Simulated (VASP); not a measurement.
A convergence study with VASP on KNbO3 (space group no. 221 when undisturbed): a few settings are varied, all else stays as given below, so the limit is that of these other settings. One atom is moved off its site, so that forces are finite.

```
KNbO3
1.0
    3.99990     0.00000     0.00000
    0.00000     3.99990     0.00000
    0.00000     0.00000     3.99990
K Nb O
1 1 3
Direct
  0.00000   0.00000   0.01250
  0.50000   0.50000   0.50000
  0.50000   0.00000   0.50000
  0.00000   0.50000   0.50000
  0.50000   0.50000   0.00000
```

Method: PBEsol GGA, VASP's PBE PAW potentials (set 64) (plane waves; VASP). The last row used: 400 eV cut-off, 6×6×6 Γ-centred mesh, Fermi-Dirac smearing of 0.020 eV, potentials K_sv Nb_sv O.

Gaps are read on the run's mesh, which can miss a band edge. E is the energy extrapolated to zero smearing (the mean of the free energy and the energy without entropy). The run at SIGMA = 1.0 had too few bands for its smearing, so its row mixes the two errors.

| setting | E (eV/atom) | pressure (GPa) | largest force (eV/Å) | gap on the mesh (eV) | irreducible k-points |
|---|---|---|---|---|---|
| SIGMA = 1.0 | … | … | … | … | 40 |
| SIGMA = 0.5 | -8.1234 | -5.59 | 0.182 | 1.649 | 40 |
| SIGMA = 0.2 | … | … | 0.183 | … | 40 |
| SIGMA = 0.1 | -8.1477 | -6.77 | 0.183 | 1.486 | 40 |
| SIGMA = 0.02 | -8.1477 | -6.77 | 0.183 | 1.486 | 40 |

**Question.** Some entries are withheld; supply them.

**Answer.** 
- SIGMA = 1.0, E (eV/atom): -8.0296
- SIGMA = 1.0, pressure (GPa): 0.61
- SIGMA = 1.0, largest force (eV/Å): 0.176
- SIGMA = 1.0, gap on the mesh (eV): 2.160
- SIGMA = 0.2, E (eV/atom): -8.1469
- SIGMA = 0.2, pressure (GPa): -6.74
- SIGMA = 0.2, gap on the mesh (eV): 1.495

VASP warned of too few bands at SIGMA = 1.0.

Left out are rungs that failed or repeat a setting and relaxations that didn't move; long series are thinned to 24 rows.

The structure is a typed KNbO3 crystal (space group no. 221). The cell was not relaxed at this level, it is distorted from the ideal structure.
